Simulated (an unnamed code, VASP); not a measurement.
Rb2ClF in VASP and in the unnamed code

The input INCAR:

```
SYSTEM = Rb2ClF
ALGO     = Fast           ! electronic algorithm
EDIFF    = 1E-6           ! SCF threshold, eV
ENCUT    = 520            ! plane-wave cutoff, eV
GGA      = PE             ! functional
ISIF     = 2              ! what is computed and relaxed
ISMEAR   = -1             ! smearing method
LASPH    = .TRUE.         ! aspherical terms in the spheres
LCHARG   = .FALSE.        ! write CHGCAR
LREAL    = .FALSE.        ! projectors in reciprocal space
LWAVE    = .FALSE.        ! write WAVECAR
NBANDS   = 24             ! bands
NELM     = 60             ! most SCF steps
PREC     = Accurate       ! precision mode
SIGMA    = 0.02           ! smearing width, eV
```

Contents of KPOINTS:

```
k-points
0
G
  8 8 8
  0 0 0
```

POSCAR

```
Rb2ClF
1.0
    2.2349570234      1.2903530391      6.8181818018
   -2.2349570234      1.2903530391      6.8181818018
    0.0000000000     -2.5807060782      6.8181818018
F Cl Rb
1 1 2
Direct
    1.0000000000      0.0000000000      0.0000000000
    0.5000000000      0.5000000000      0.5000000000
    0.2639464170      0.2639464170      0.2639464170
    0.7360535830      0.7360535830      0.7360535830
```

Input for the unnamed code:

```yaml
crystal:
  lattice:
    - [2.2349570234, 1.2903530391, 6.8181818018]
    - [-2.2349570234, 1.2903530391, 6.8181818018]
    - [0.0, -2.5807060782, 6.8181818018]
  atoms:
    - { symbol: F, position: [1.0, 0.0, 0.0] }
    - { symbol: Cl, position: [0.5, 0.5, 0.5] }
    - { symbol: Rb, position: [0.263946417, 0.263946417, 0.263946417] }
    - { symbol: Rb, position: [0.736053583, 0.736053583, 0.736053583] }
kpoints:
  mp_grid: { grid: [8, 8, 8] }
  band_path:
    path:
      - [0.0, 0.0, 0.0]
      - [0.5, 0.5, 0.5]
      - [0.8131922104, 0.1868077896, 0.5]
      - [0.5, -0.1868077896, 0.1868077896]
      - [0.5, 0.0, 0.0]
      - [0.3434038948, -0.3434038948, 0.0]
      - [0.6565961052, 0.0, 0.3434038948]
      - [0.5, 0.0, 0.5]
    npoints: 1
hamiltonian:
  xc: pbe
scf:
  occupations: { method: fermi_dirac, width: 0.02 }
  n_extra_bands: 5
output:
  forces: true
  stress: true
  eigenvalues: true
```

Change from the starting cell: epitaxial_xy strain +4.1%.

Alike in both runs: task single point; functional PBE; k mesh 8 × 8 × 8; occupations fermi-dirac, width 0.02 eV; no spin polarisation.

|  | VASP | unnamed code |
| --- | --- | --- |
| version | VASP 6.6.1 | unnamed code |
| potentials or method | VASP PAW PBE potentials, release 64 (F, Cl, Rb_sv) | plane waves, PAW |
| plane-wave cutoff (eV) | 520 | 420 |
| valence electrons in the cell | 32 | 32 |

The unnamed code gave:

- gap on the k mesh at the Fermi level (eV): 4.95
- pressure (GPa): 0.2
- largest component of the traceless stress (GPa): 0.72
- rms of the force components (eV/Å): 0.036

Estimate VASP's values.

gap on the k mesh at the Fermi level (eV): 4.94; pressure (GPa): 0.2; largest component of the traceless stress (GPa): 0.71; rms of the force components (eV/Å): 0.037.

Atom by atom the forces differ by 0.001 eV/Å (rms over components). With one functional, cell and mesh, what is left measures potentials, basis and numerics.

A k mesh can miss the band edges.

Time and hardware:

|  | VASP | unnamed code |
| --- | --- | --- |
| wall time | not given | 13 s |
| run on | 1 core | 4 threads |
| processor | Intel Xeon 6975P-C (Granite Rapids) | not recorded |
| launch command | `mpirun -np 1 vasp_std > vasp.out` | `dft run input.yaml --threads 4 --pin off --max-ram 3686MiB --backend cpu --events-out ev --progress --plain --runs-dir out` |

Each time is that of a single run on a shared host, so it is rough. A time includes anything else that the run computed. The unnamed code was a development build.
